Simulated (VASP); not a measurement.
# PbC: band edges, masses and strain, part 2 of 3

Aim: the gap of PbC, the masses at its band edges and their response to strain. The cell is generated by rule, not measured, and may not be a known phase.

VASP 6.6.1, plane waves and PAW; the level of theory is named at each step.

Still holding for the runs below: The k-mesh is coarse for a metal.

So far. Step 3 (Bands on a dense mesh): At -6.1 GPa the cell is away from the equilibrium volume of this level: left free, it would shrink.

The structure was built from a prototype and need not be the compound's stable phase.

## Step 4: Bands with spin-orbit coupling

This step: PBE, spin-orbit coupling; plane waves and PAW (Pb_d, C); invented cell (VASP 6.6.1).

Spin-orbit coupling can split and shift the band edges, more so for heavy elements, so the bands are solved again with spinors.

File INCAR:

```
SYSTEM = PbC
PREC = Accurate
ENCUT = 520
EDIFF = 1E-06
NELM = 100
ISMEAR = 0
SIGMA = 0.02
LREAL = .FALSE.
ALGO = Normal
GGA = PE
LNONCOLLINEAR = .TRUE.
MAGMOM = 0 0 0 0 0 0
NBANDS = 30
GGA_COMPAT = .FALSE.
LASPH = .TRUE.
LSORBIT = .TRUE.
LORBIT = 11
LWAVE = .FALSE.
LCHARG = .FALSE.
KPAR = 4
ISIF = 2
```

File POSCAR:

```
PbC
1.0
    3.3827000000      0.0000000000      0.0000000000
    0.0000000000      3.3827000000      0.0000000000
    0.0000000000      0.0000000000      3.3827000000
Pb C
1 1
Direct
    0.0000000000      0.0000000000      0.0000000000
    0.5000000000      0.5000000000      0.5000000000
```

File KPOINTS:

```
Automatic mesh
0
Gamma
8 8 8
0 0 0
```

File KPOINTS_OPT:

```
Line mode
16
Line-mode
Reciprocal
  0.00000000   0.00000000   0.00000000 GAMMA
  0.00000000   0.50000000   0.00000000 X

  0.00000000   0.50000000   0.00000000 X
  0.50000000   0.50000000   0.00000000 M

  0.50000000   0.50000000   0.00000000 M
  0.00000000   0.00000000   0.00000000 GAMMA

  0.00000000   0.00000000   0.00000000 GAMMA
  0.50000000   0.50000000   0.50000000 R

  0.50000000   0.50000000   0.50000000 R
  0.00000000   0.50000000   0.00000000 X

  0.50000000   0.50000000   0.00000000 M
  0.50000000   0.50000000   0.50000000 R
```

Potentials, in the order of the species: Pb_d and C (PBE family, release 64).

Launch:

```sh
$ mpirun -np 4 vasp_ncl
```

The program printed:

```text
[... set-up lines as in an earlier step ...]
 entering main loop
       N       E                     dE             d eps       ncg     rms          rms(c)
DAV:   1     0.189526331004E+03    0.18953E+03   -0.82571E+03  2116   0.138E+03
DAV:   2     0.997006255519E+01   -0.17956E+03   -0.17139E+03  2166   0.390E+02
DAV:   3    -0.804861444684E+01   -0.18019E+02   -0.17399E+02  2736   0.136E+02
DAV:   4    -0.887662715660E+01   -0.82801E+00   -0.82246E+00  2484   0.288E+01
DAV:   5    -0.891080641584E+01   -0.34179E-01   -0.34173E-01  2934   0.616E+00    0.264E+00
DAV:   6    -0.857284706491E+01    0.33796E+00   -0.12648E+00  3062   0.964E+00    0.902E-01
DAV:   7    -0.856724204591E+01    0.56050E-02   -0.11851E-01  2540   0.263E+00    0.566E-01
DAV:   8    -0.856976338399E+01   -0.25213E-02   -0.47857E-02  2642   0.179E+00    0.486E-01
DAV:   9    -0.856380530613E+01    0.59581E-02   -0.14132E-02  2852   0.953E-01    0.691E-02
DAV:  10    -0.856396900573E+01   -0.16370E-03   -0.17049E-03  2416   0.213E-01    0.320E-02
DAV:  11    -0.856398514420E+01   -0.16138E-04   -0.49165E-05  2656   0.762E-02    0.131E-02
DAV:  12    -0.856398166225E+01    0.34819E-05   -0.60757E-06  2662   0.277E-02    0.214E-03
DAV:  13    -0.856398156011E+01    0.10214E-06   -0.41026E-07  1514   0.477E-03
   1 F= -.85639816E+01 E0= -.85637203E+01  d E =-.522450E-03  mag=    -0.0000    -0.0000    -0.0000
 Start KPOINTS_OPT (optional k-point list driver)
k-point batch [1-35\96]
       N       E                     dE             ncg
DAV:   1     0.382007972907E+04   -0.10307E+05     2100
DAV:   2    -0.251604444393E+04   -0.63361E+04     2136
DAV:   3    -0.316553814486E+04   -0.64949E+03     2762
DAV:   4    -0.319591802732E+04   -0.30380E+02     2452
DAV:   5    -0.319719274267E+04   -0.12747E+01     2952
DAV:   6    -0.319722823457E+04   -0.35492E-01     2648
DAV:   7    -0.319722930223E+04   -0.10677E-02     2976
DAV:   8    -0.319722931097E+04   -0.87440E-05     2562
DAV:   9    -0.319722931113E+04   -0.16547E-06     1526
[...]
k-point batch [71-96\96]
       N       E                     dE             ncg
DAV:   1     0.988628773802E+04   -0.14772E+05     1566
DAV:   2     0.529836059374E+04   -0.45879E+04     1614
DAV:   3     0.485847903891E+04   -0.43988E+03     1974
DAV:   4     0.483915192498E+04   -0.19327E+02     1802
DAV:   5     0.483825136311E+04   -0.90056E+00     2266
DAV:   6     0.483823323153E+04   -0.18132E-01     2010
DAV:   7     0.483823296929E+04   -0.26224E-03     2286
DAV:   8     0.483823296544E+04   -0.38492E-05     1760
DAV:   9     0.483823296531E+04   -0.12887E-06     1206
```

The job ended after 39 s (4 MPI ranks of Intel Xeon 6975P-C (Granite Rapids), shared host; peak memory 1.2 GiB).

From OUTCAR (step 4):

```text
The static configuration has the point symmetry O_h .

 Found     35 irreducible k-points:

   k-points           NKPTS =     35   k-points in BZ     NKDIM =     35   number of bands    NBANDS=     30

   NELECT =      18.0000    total number of electrons

 E-fermi :   6.2488

 k-point     1 :       0.0000    0.0000    0.0000
  band No.  band energies     occupation
    ...
     16       5.3811      1.00000
     17       5.8184      1.00000
     18       5.8184      1.00000
     19       5.8184      1.00000
     20       5.8184      1.00000
     21      12.7022      0.00000
     22      12.7022      0.00000
     23      14.0070      0.00000
     24      14.0070      0.00000
     25      14.0070      0.00000
    ...

 k-point     2 :       0.1250    0.0000    0.0000
  band No.  band energies     occupation
    ...
     16       5.5029      1.00000
     17       5.8987      1.00000
     18       5.8987      1.00000
     19       5.9634      1.00000
     20       5.9634      1.00000
     21      11.9647      0.00000
     22      11.9647      0.00000
     23      13.6254      0.00000
     24      13.6254      0.00000
     25      14.1323      0.00000
    ...

  Total       -1.1860368     -1.1860368     -1.1860368     -0.0000000      0.0000000      0.0000000
  in kB      -49.0928541    -49.0928541    -49.0928541     -0.0000000      0.0000000      0.0000000
  external PRESSURE =     -49.0928541 kB  Pullay stress =       0.0000000 kB

  FREE ENERGIE OF THE ION-ELECTRON SYSTEM (eV)
  ---------------------------------------------------
  free  energy   TOTEN  =        -8.5639815601 eV

  energy  without entropy=       -8.5634591100  energy(sigma->0) =       -8.56372034

 Spin-Orbit-Coupling matrix elements
 Ion:    1  E_soc:     -0.8917816
 Ion:    2  E_soc:     -0.0001171

 total charge
# of ion       s       p       d       tot
------------------------------------------
    1        1.417   0.623   9.842  11.882
    2        1.009   1.054   0.000   2.063
--------------------------------------------------
tot          2.426   1.677   9.842  13.944

 magnetization (x)
# of ion       s       p       d       tot
------------------------------------------
    1        0.000  -0.000   0.000   0.000
    2        0.000   0.000   0.000   0.000
--------------------------------------------------
tot          0.000  -0.000   0.000   0.000

 magnetization (y)
# of ion       s       p       d       tot
------------------------------------------
    1       -0.000  -0.000   0.000  -0.000
    2        0.000   0.000   0.000   0.000
--------------------------------------------------
tot         -0.000  -0.000   0.000  -0.000

 magnetization (z)
# of ion       s       p       d       tot
------------------------------------------
    1       -0.000  -0.000  -0.000  -0.000
    2        0.000   0.000   0.000   0.000
--------------------------------------------------
tot         -0.000  -0.000  -0.000  -0.000

[... 8 parts as in an earlier step ...]

[... 5 further parts left out ...]
```

LASPH is switched on together with spin-orbit coupling, so the change from the scalar run holds both.

This step gave:

```
SCF cycles              : 13
bands                   : 30
irreducible k-points    : 35
free energy (TOTEN)     : -8.564 eV
energy at zero smearing : -8.564 eV
Fermi energy            : 6.249 eV
pressure                : -4.909 GPa
```

The spin moment in the PAW sphere vanishes on all atoms.

On-site spin-orbit energy by atom:

```
atom  on-site spin-orbit energy (eV)
 Pb1                          -0.892
  C2                           0.000
```

The electronic bands at the labelled points (eV, zero at the Fermi level; # counts the bands kept):

```
          point     #5     #6     #7     #8     #9    #10    #11    #12
              Γ  -0.87  -0.87  -0.43  -0.43  -0.43  -0.43   6.45   6.45
0.47 of the way  -0.46  -0.46  -0.07  -0.07   0.04   0.04   4.43   4.43
              X   0.73   0.73   0.76   0.76   1.05   1.05   1.52   1.52
0.53 of the way  -2.49  -2.49  -1.28  -1.28   0.81   0.81   3.52   3.52
              M  -4.31  -4.31  -3.82  -3.82   0.86   0.86   4.36   4.36
0.53 of the way  -2.39  -2.39   0.28   0.28   1.15   1.15   3.19   3.19
              Γ  -0.87  -0.87  -0.43  -0.43  -0.43  -0.43   6.45   6.45
0.47 of the way  -1.87  -1.87  -1.55  -1.55   0.83   0.83   3.70   3.70
              R  -1.23  -1.23  -1.23  -1.23  -1.15  -1.15  -1.09  -1.09
0.53 of the way  -2.27  -2.27  -0.94  -0.94  -0.31  -0.31   2.21   2.21
              X   0.73   0.73   0.76   0.76   1.05   1.05   1.52   1.52
      jump to M  -4.31  -4.31  -3.82  -3.82   0.86   0.86   4.36   4.36
0.47 of the way  -3.53  -3.53  -3.04  -3.04  -0.16  -0.16   2.36   2.36
              R  -1.23  -1.23  -1.23  -1.23  -1.15  -1.15  -1.09  -1.09
```

Of the projections kept (Pb, C), the largest for each band there; the rest of the weight can lie on other orbitals:

```
point       #5       #6       #7       #8       #9      #10      #11      #12
    Γ   C 0.69   C 0.69   C 0.81   C 0.81   C 0.81   C 0.81  Pb 0.65  Pb 0.65
    X   C 0.96   C 0.96   C 0.96   C 0.96  Pb 0.67  Pb 0.67   C 0.68   C 0.68
    M  Pb 0.59  Pb 0.59  Pb 0.50  Pb 0.50   C 1.00   C 1.00   C 0.54   C 0.54
    Γ   C 0.69   C 0.69   C 0.81   C 0.81   C 0.81   C 0.81  Pb 0.65  Pb 0.65
    R   C 0.88   C 0.88   C 0.88   C 0.88   C 0.88   C 0.88  Pb 1.00  Pb 1.00
    X   C 0.96   C 0.96   C 0.96   C 0.96  Pb 0.67  Pb 0.67   C 0.68   C 0.68
```

## Step 5: Orbitals for bands with HSE06

This step: PBE; plane waves and PAW (Pb_d, C); invented cell (VASP 6.6.1).

The hybrid starts from PBE orbitals, which saves many expensive cycles.

File INCAR:

```
SYSTEM = PbC
PREC = Accurate
ENCUT = 520
EDIFF = 1E-05
NELM = 100
ISMEAR = 0
SIGMA = 0.02
LREAL = .FALSE.
ALGO = Normal
GGA = PE
NBANDS = 15
LORBIT = 11
LWAVE = .TRUE.
LCHARG = .FALSE.
KPAR = 4
```

POSCAR is that of step 4.

File KPOINTS:

```
Automatic mesh
0
Gamma
4 4 4
0 0 0
```

Launch:

```sh
$ mpirun -np 4 vasp_std
```

The program printed:

```text
[... set-up lines as in an earlier step ...]
 entering main loop
       N       E                     dE             d eps       ncg     rms          rms(c)
DAV:   1     0.124613423552E+03    0.12461E+03   -0.88701E+03   308   0.135E+03
DAV:   2    -0.799513703025E+00   -0.12541E+03   -0.12060E+03   342   0.324E+02
DAV:   3    -0.839162604026E+01   -0.75921E+01   -0.72360E+01   363   0.795E+01
DAV:   4    -0.857459503866E+01   -0.18297E+00   -0.18165E+00   351   0.137E+01
DAV:   5    -0.858205194160E+01   -0.74569E-02   -0.74567E-02   429   0.271E+00    0.268E+00
DAV:   6    -0.817295858623E+01    0.40909E+00   -0.12626E+00   403   0.930E+00    0.967E-01
DAV:   7    -0.816954285721E+01    0.34157E-02   -0.89047E-02   307   0.188E+00    0.601E-01
DAV:   8    -0.818174551980E+01   -0.12203E-01   -0.56644E-02   410   0.187E+00    0.605E-01
DAV:   9    -0.816304553686E+01    0.18700E-01   -0.30095E-02   464   0.139E+00    0.130E-01
DAV:  10    -0.816521308999E+01   -0.21676E-02   -0.54734E-03   351   0.449E-01    0.322E-01
DAV:  11    -0.816300551496E+01    0.22076E-02   -0.20454E-03   395   0.292E-01    0.496E-02
DAV:  12    -0.816304841708E+01   -0.42902E-04   -0.10251E-04   306   0.609E-02    0.610E-02
DAV:  13    -0.816299703110E+01    0.51386E-04   -0.45473E-05   338   0.416E-02    0.356E-03
DAV:  14    -0.816299755756E+01   -0.52646E-06   -0.42167E-06   171   0.174E-02
   1 F= -.81629976E+01 E0= -.81620209E+01  d E =-.195322E-02
 writing wavefunctions
```

It took 3.2 s on 4 MPI ranks; peak memory 0.58 GiB.

From OUTCAR (step 5):

```text
   k-points           NKPTS =     10   k-points in BZ     NKDIM =     10   number of bands    NBANDS=     15

   NELECT =      18.0000    total number of electrons

 E-fermi :   6.3257

 k-point     1 :       0.0000    0.0000    0.0000
  band No.  band energies     occupation
    ...
      6      -6.2326      2.00000
      7       1.5662      2.00000
      8       5.7709      2.00000
      9       5.7709      2.00000
     10       5.7709      2.00000
     11      13.9783      0.00000
     12      13.9783      0.00000
     13      14.3016      0.00000
     14      14.3016      0.00000
     15      14.3016      0.00000

  Total       -1.3676251     -1.3676251     -1.3676251      0.0000000      0.0000000      0.0000000
  in kB      -56.6092236    -56.6092236    -56.6092236      0.0000000      0.0000000      0.0000000
  external PRESSURE =     -56.6092236 kB  Pullay stress =       0.0000000 kB

  FREE ENERGIE OF THE ION-ELECTRON SYSTEM (eV)
  ---------------------------------------------------
  free  energy   TOTEN  =        -8.1629975576 eV

  energy  without entropy=       -8.1610443347  energy(sigma->0) =       -8.16202095

[... 7 parts as in an earlier step ...]

[... 10 further parts left out ...]
```

Numbers from this step:

- SCF cycles: 14
- bands: 15
- irreducible k-points: 10
- free energy (TOTEN): -8.163 eV
- energy at zero smearing: -8.162 eV
- Fermi energy: 6.326 eV
- pressure: -5.661 GPa

The run ends at a pressure of -5.66 GPa.

[end of part 2 of 3]

[Lines on the potential files, build, host, timing and source positions are cut from VASP's logs without a mark.]

[Logs are printed without paths, hosts, clocks, repeated set-up lines and the standing remarks that a program may print on its own settings, such as how far it seeks lower states.]

[Hosts, paths, dates, database ids (printed as entryN), source tags and the programs' standing remarks are cut or masked in the printed files.]

[In band tables of VASP the shares of atoms and orbitals are scaled to a sum of 1 inside the atoms' spheres.]
